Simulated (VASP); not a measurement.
# PtSe: band edges, masses and strain, part 3 of 3

Wanted: where the band edges of PtSe lie, how heavy the carriers are and how strain moves the gap. The cell is generated by rule, not measured, and may not be a known phase.

VASP 6.6.1, plane waves and PAW; the level of theory is named at each step.

So far. Step 3 (Bands on a dense mesh): At -15.1 GPa the cell is away from the equilibrium volume of this level: left free, it would shrink. Step 5 (Orbitals for bands with HSE06, ENCUT 400): The run ends at a pressure of -7.90 GPa.

The structure was built from a prototype and need not be the compound's stable phase.

### Step 7. Orbitals for bands with HSE06, ENCUT 407

Against the failed run before it, this one has the cutoff, the threshold and the exact exchange changed.

This step: PBE; plane waves and PAW (Pt, Se); invented cell (VASP 6.6.1).

Input file INCAR:

```
SYSTEM = PtSe
PREC = Accurate
ENCUT = 407
EDIFF = 1E-05
NELM = 100
ISMEAR = 0
SIGMA = 0.02
LREAL = .FALSE.
ALGO = Normal
GGA = PE
NBANDS = 14
LASPH = .TRUE.
LORBIT = 11
LWAVE = .TRUE.
LCHARG = .FALSE.
KPAR = 4
```

Input file POSCAR:

```
PtSe
1.0
    0.0000000000      2.7300000000      2.7300000000
    2.7300000000      0.0000000000      2.7300000000
    2.7300000000      2.7300000000      0.0000000000
Pt Se
1 1
Direct
    0.0000000000      0.0000000000      0.0000000000
    0.5000000000      0.5000000000      0.5000000000
```

Input file KPOINTS:

```
Automatic mesh
0
Gamma
4 4 4
0 0 0
```

The projector-augmented-wave data sets are Pt and Se (PBE family, release 64).

On the command line:

```
> mpirun -np 4 vasp_std
```

What it wrote:

```text
[... set-up lines as in an earlier step ...]
 entering main loop
       N       E                     dE             d eps       ncg     rms          rms(c)
DAV:   1     0.503777731995E+02    0.50378E+02   -0.62859E+03   264   0.802E+02
DAV:   2    -0.816023963816E+01   -0.58538E+02   -0.53502E+02   284   0.174E+02
DAV:   3    -0.951343612075E+01   -0.13532E+01   -0.13477E+01   290   0.258E+01
DAV:   4    -0.952115416501E+01   -0.77180E-02   -0.77177E-02   254   0.214E+00
[...]
DAV:  10    -0.931621144337E+01    0.28953E-03   -0.17712E-03   248   0.361E-01    0.738E-02
DAV:  11    -0.931617170561E+01    0.39738E-04   -0.56747E-05   254   0.692E-02    0.127E-02
DAV:  12    -0.931617255806E+01   -0.85244E-06   -0.13046E-05   160   0.295E-02
   1 F= -.93161726E+01 E0= -.93130374E+01  d E =-.627026E-02
 writing wavefunctions
```

The job ended after 2.6 s (4 MPI ranks of AMD EPYC 9R45, shared host; peak memory 0.52 GiB; 8.1 s of CPU time).

Parts of OUTCAR (step 7):

```text
  Total       -2.0004763     -2.0004763     -2.0004763     -0.0000000      0.0000000     -0.0000000
  in kB      -78.7636896    -78.7636896    -78.7636896     -0.0000000      0.0000000     -0.0000000
  external PRESSURE =     -78.7636896 kB  Pullay stress =       0.0000000 kB

 POSITION                                       TOTAL-FORCE (eV/Angst)
 -----------------------------------------------------------------------------------
      0.00000      0.00000      0.00000         0.000000     -0.000000      0.000000
      2.73000      2.73000      2.73000        -0.000000      0.000000     -0.000000
 -----------------------------------------------------------------------------------
    total drift:                                0.000000      0.000000      0.000000

  FREE ENERGIE OF THE ION-ELECTRON SYSTEM (eV)
  ---------------------------------------------------
  free  energy   TOTEN  =        -9.3161725581 eV

  energy  without entropy=       -9.3099023011  energy(sigma->0) =       -9.31303743

[... 1 part as in an earlier step ...]

[... 2 further parts left out ...]
[key lines of the parts left out:]
E-fermi :   6.3244
```

This step gave:

```yaml
pressure: -7.876 GPa
```

The run ends at a pressure of -7.88 GPa.

### Step 8. Bands with HSE06, ENCUT 407

This step: HSE06; plane waves and PAW (Pt, Se); invented cell (VASP 6.6.1).

Input file INCAR:

```
SYSTEM = PtSe
PREC = Accurate
ENCUT = 407
EDIFF = 1E-06
NELM = 100
ISMEAR = 0
SIGMA = 0.02
LREAL = .FALSE.
ALGO = Normal
LHFCALC = .TRUE.
AEXX = 0.25
GGA = PE
HFSCREEN = 0.2
LASPH = .TRUE.
NBANDS = 14
PRECFOCK = Fast
LORBIT = 11
LWAVE = .FALSE.
LCHARG = .FALSE.
KPAR = 4
ISIF = 2
```

POSCAR is that of step 7.

KPOINTS is that of step 7.

Input file KPOINTS_OPT:

```
Line mode
8
Line-mode
Reciprocal
  0.00000000   0.00000000   0.00000000 GAMMA
  0.50000000   0.00000000   0.50000000 X

  0.50000000   0.00000000   0.50000000 X
  0.50000000   0.25000000   0.75000000 W

  0.50000000   0.25000000   0.75000000 W
  0.37500000   0.37500000   0.75000000 K

  0.37500000   0.37500000   0.75000000 K
  0.00000000   0.00000000   0.00000000 GAMMA

  0.00000000   0.00000000   0.00000000 GAMMA
  0.50000000   0.50000000   0.50000000 L

  0.50000000   0.50000000   0.50000000 L
  0.62500000   0.25000000   0.62500000 U

  0.62500000   0.25000000   0.62500000 U
  0.50000000   0.25000000   0.75000000 W

  0.50000000   0.25000000   0.75000000 W
  0.50000000   0.50000000   0.50000000 L

  0.50000000   0.50000000   0.50000000 L
  0.37500000   0.37500000   0.75000000 K

  0.62500000   0.25000000   0.62500000 U
  0.50000000   0.00000000   0.50000000 X
```

The WAVECAR or CHGCAR of an earlier step is read.

On the command line:

```
> mpirun -np 4 vasp_std
```

What it wrote:

```text
[... set-up lines as in an earlier step ...]
 entering main loop
       N       E                     dE             d eps       ncg     rms          rms(c)
DAV:   1    -0.110387620899E+02   -0.11039E+02   -0.40123E-01   224   0.584E+00    0.154E+00
DAV:   2    -0.110238827098E+02    0.14879E-01   -0.76318E-02   236   0.287E+00    0.741E-01
DAV:   3    -0.110289991819E+02   -0.51165E-02   -0.99502E-03   248   0.793E-01    0.512E-01
DAV:   4    -0.110279100423E+02    0.10891E-02   -0.17675E-03   230   0.439E-01    0.293E-01
[...]
DAV:  20    -0.110556134470E+02   -0.21612E-05   -0.32048E-07   148   0.482E-03    0.286E-02
DAV:  21    -0.110556148070E+02   -0.13600E-05   -0.10676E-07   136   0.293E-03    0.180E-02
DAV:  22    -0.110556154655E+02   -0.65848E-06   -0.47701E-08   142   0.197E-03
   1 F= -.11055615E+02 E0= -.11054290E+02  d E =-.265007E-02
 Start KPOINTS_OPT (optional k-point list driver)
k-point batch [1-8\80]
       N       E                     dE             ncg
DAV:   1     0.788560033152E+03   -0.16294E+04      256
DAV:   2     0.174561545415E+03   -0.61400E+03      266
DAV:   3     0.144839497550E+03   -0.29722E+02      272
DAV:   4     0.144480996120E+03   -0.35850E+00      266
DAV:   5     0.144478426675E+03   -0.25694E-02      254
DAV:   6     0.144478399581E+03   -0.27094E-04      254
DAV:   7     0.144478399218E+03   -0.36305E-06      196
k-point batch [9-16\80]
 -----------------------------------------------------------------------------
|                     _     ____    _    _    _____     _                     |
|                    | |   |  _ \  | |  | |  / ____|   | |                    |
|                    | |   | |_) | | |  | | | |  __    | |                    |
|                    |_|   |  _ <  | |  | | | | |_ |   |_|                    |
|                     _    | |_) | | |__| | | |__| |    _                     |
|                    (_)   |____/   \____/   \_____|   (_)                    |
|                                                                             |
|                                                                             |
|     internal error in CHECK_GEN_LAYOUT: G-vectors changed at ik:15 old:     |
|     756 new: 753                                                            |
|                                                                             |
|     If you are not a developer, you should not encounter this problem.      |
|     Please submit a bug report.                                             |
|                                                                             |
 -----------------------------------------------------------------------------

 -----------------------------------------------------------------------------
|                     _     ____    _    _    _____     _                     |
[...]
|                    |_|   |  _ <  | |  | | | | |_ |   |_|                    |
|                     _    | |_) | | |__| | | |__| |    _                     |
|                    (_)   |____/   \____/   \_____|   (_)                    |
|                                                                             |
|                                                                             |
|     internal error in CHECK_GEN_LAYOUT: G-vectors changed at ik:15 old:     |
|     756 new: 753                                                            |
|                                                                             |
|     If you are not a developer, you should not encounter this problem.      |
|     Please submit a bug report.                                             |
|                                                                             |
 -----------------------------------------------------------------------------

 -----------------------------------------------------------------------------
|                     _     ____    _    _    _____     _                     |
|                    | |   |  _ \  | |  | |  / ____|   | |                    |
|                    | |   | |_) | | |  | | | |  __    | |                    |
|                    |_|   |  _ <  | |  | | | | |_ |   |_|                    |
|                     _    | |_) | | |__| | | |__| |    _                     |
|                    (_)   |____/   \____/   \_____|   (_)                    |
|                                                                             |
|                                                                             |
|     internal error in CHECK_GEN_LAYOUT: G-vectors changed at ik:15 old:     |
|     756 new: 753                                                            |
|                                                                             |
|     If you are not a developer, you should not encounter this problem.      |
|     Please submit a bug report.                                             |
|                                                                             |
 -----------------------------------------------------------------------------

 -----------------------------------------------------------------------------
|                     _     ____    _    _    _____     _                     |
|                    | |   |  _ \  | |  | |  / ____|   | |                    |
|                    | |   | |_) | | |  | | | |  __    | |                    |
|                    |_|   |  _ <  | |  | | | | |_ |   |_|                    |
|                     _    | |_) | | |__| | | |__| |    _                     |
|                    (_)   |____/   \____/   \_____|   (_)                    |
|                                                                             |
|                                                                             |
|     internal error in CHECK_GEN_LAYOUT: G-vectors changed at ik:15 old:     |
|     756 new: 753                                                            |
|                                                                             |
|     If you are not a developer, you should not encounter this problem.      |
|     Please submit a bug report.                                             |
|                                                                             |
 -----------------------------------------------------------------------------

1
1
1
1
```

Elapsed: 66 s, on 4 MPI ranks.

The run ended with an error.

VASP's message: “internal error in CHECK_GEN_LAYOUT: G-vectors changed at ik:15 old: 756 new: 753”. No number of this run is used.

### Step 9. Summary of results

| Item | Value |
| --- | --- |
| gap, PBEsol | none |
| gap with spin-orbit coupling | none |

At this level the bands overlap or touch. Masses were not obtained, since there is no gap at this level. The strain response was not obtained, since there is no gap at this level.

[Lines on the potential files, build, host, timing and source positions are cut from VASP's logs without a mark.]

[Logs are printed without paths, hosts, clocks, repeated set-up lines and the standing remarks that a program may print on its own settings, such as how far it seeks lower states.]

[Hosts, paths, dates, database ids (printed as entryN), source tags and the programs' standing remarks are cut or masked in the printed files.]

[In band tables of VASP the shares of atoms and orbitals are scaled to a sum of 1 inside the atoms' spheres.]
